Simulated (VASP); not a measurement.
Consider the following.

```xyz
2
Lattice="0.0000 2.1858 2.1858 2.1858 0.0000 2.1858 2.1858 2.1858 0.0000" Properties=species:S:1:pos:R:3 pbc="T T T"
O      4.3715     4.3715     4.3715
V      2.1858     2.1858     2.1858
```
Starting moments (μB, in the order of the record's atoms O V): 0.1 2.6.

The numbers are results of r2SCAN meta-GGA, VASP's PBE PAW potentials (set 64) (plane waves; VASP), not measurements. Run with 520 eV cut-off, 16×16×16 Γ-centred mesh, tetrahedra with Blöchl corrections, potentials O V_sv.

The moments were started parallel, and other spin orders were not tried in this run.

Task: Estimate the cell moment, energy per atom (σ→0), band gap (over mesh and band path) with the smallest direct gap where there is one.

Result: 
| Item | Value |
|---|---|
| band gap (over mesh and band path) | none (metal, semimetal or under 0.01 eV) |
| cell moment | 2.95 μB |
| energy per atom (σ→0) | -12.055 eV/atom |

Task: Give the moment on each site (PAW-sphere projection).

Result: 
| site | moment (μB) |
|---|---|
| O1 | 0.08 |
| V2 | 2.62 |

Total energies compare only between runs with the same potentials, cut-off and functional.

The structure comes from a measured VO entry (Fm-3m) of the Crystallography Open Database, whose conditions weren't checked. It was relaxed first, which changed the volume by +24 %.
